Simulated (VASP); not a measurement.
Consider the following.

```yaml
crystal:
  lattice:
    - [3.45278, 0.00000, 0.00000]
    - [0.00000, 5.20994, 0.00000]
    - [0.00000, 0.00000, 5.84966]
  atoms:
    - { symbol: Co, position: [0.25000, 0.99847, 0.79508] }
    - { symbol: Co, position: [0.75000, 0.00153, 0.20492] }
    - { symbol: Co, position: [0.75000, 0.50153, 0.29508] }
    - { symbol: Co, position: [0.25000, 0.49847, 0.70492] }
    - { symbol: As, position: [0.25000, 0.20340, 0.41392] }
    - { symbol: As, position: [0.75000, 0.79660, 0.58608] }
    - { symbol: As, position: [0.75000, 0.29660, 0.91392] }
    - { symbol: As, position: [0.25000, 0.70340, 0.08608] }
```

Level of theory: r2SCAN meta-GGA, VASP's PBE PAW potentials (set 64) (plane waves; VASP). Settings: 400 eV cut-off, 10×7×6 Γ-centred mesh, tetrahedra with Blöchl corrections, potentials Co As. The run started spin-polarised and ended ferromagnetic, with 0.36 μB on each Co. In this cell's reciprocal coordinates, X = (0, ½, 0), Y = (½, 0, 0), U = (0, ½, −½) and T = (½, 0, −½).

**Question.** Give the spin-up energies of bands 19 and 21 to 33 at the high-symmetry points, in eV from the Fermi level.

**Answer.** 
```csv
band,Γ,X,S,Y,Z,U,R,T
19,-2.13,-2.13,-2.49,-2.33,-2.29,-2.19,-2.27,-1.88
21,-1.89,-2.05,-1.57,-1.70,-1.77,-2.01,-1.60,-1.72
22,-1.83,-2.05,-1.57,-1.70,-1.77,-2.01,-1.60,-1.72
23,-1.82,-1.51,-1.57,-1.49,-1.34,-1.73,-1.60,-1.69
24,-1.68,-1.51,-1.57,-1.49,-1.34,-1.73,-1.60,-1.69
25,-1.50,-1.41,-1.18,-1.39,-1.34,-0.93,-1.44,-1.45
26,-1.23,-1.41,-1.18,-1.39,-1.34,-0.93,-1.44,-1.45
27,-1.12,-0.11,-1.18,-1.36,-0.28,0.11,-1.44,-1.28
28,-0.55,-0.11,-1.18,-1.36,-0.28,0.11,-1.44,-1.28
29,0.50,0.74,-0.06,-0.43,0.02,1.19,1.31,-0.24
30,0.93,0.74,-0.06,-0.43,0.02,1.19,1.31,-0.24
31,1.73,1.96,-0.06,1.30,1.40,1.76,1.31,0.55
32,2.33,1.96,-0.06,1.30,1.40,1.76,1.31,0.55
33,2.87,2.97,3.37,1.67,3.18,1.78,2.26,1.63
```

**Question.** Give the spin-down energies of bands 19 and 21 to 33 at the high-symmetry points, in eV from the Fermi level.

**Answer.** 
| band | Γ | X | S | Y | Z | U | R | T |
|---|---|---|---|---|---|---|---|---|
| 19 | -1.69 | -1.85 | -2.06 | -1.85 | -1.74 | -1.83 | -1.94 | -1.66 |
| 21 | -1.54 | -1.78 | -1.16 | -1.33 | -1.43 | -1.83 | -1.25 | -1.38 |
| 22 | -1.42 | -1.78 | -1.16 | -1.33 | -1.43 | -1.83 | -1.25 | -1.38 |
| 23 | -1.22 | -0.96 | -1.16 | -1.26 | -1.11 | -1.31 | -1.25 | -1.12 |
| 24 | -1.13 | -0.96 | -1.16 | -1.26 | -1.11 | -1.31 | -1.25 | -1.12 |
| 25 | -1.09 | -0.85 | -0.80 | -1.20 | -1.07 | -0.65 | -0.80 | -1.03 |
| 26 | -1.01 | -0.85 | -0.80 | -1.20 | -1.07 | -0.65 | -0.80 | -1.03 |
| 27 | -0.93 | 0.46 | -0.80 | -0.97 | 0.38 | 0.73 | -0.80 | -0.99 |
| 28 | 0.49 | 0.46 | -0.80 | -0.97 | 0.38 | 0.73 | -0.80 | -0.99 |
| 29 | 0.74 | 0.88 | 0.54 | 0.44 | 0.66 | 1.51 | 1.57 | 0.54 |
| 30 | 1.51 | 0.88 | 0.54 | 0.44 | 0.66 | 1.51 | 1.57 | 0.54 |
| 31 | 1.83 | 2.13 | 0.54 | 1.59 | 1.59 | 1.92 | 1.57 | 0.84 |
| 32 | 2.47 | 2.13 | 0.54 | 1.59 | 1.59 | 1.92 | 1.57 | 0.84 |
| 33 | 2.94 | 3.19 | 3.51 | 1.90 | 3.35 | 2.06 | 2.51 | 2.06 |

It has no gap at this level: it comes out as a metal or semimetal.

The compound is CoAs in the sg62 structure. It was relaxed first.
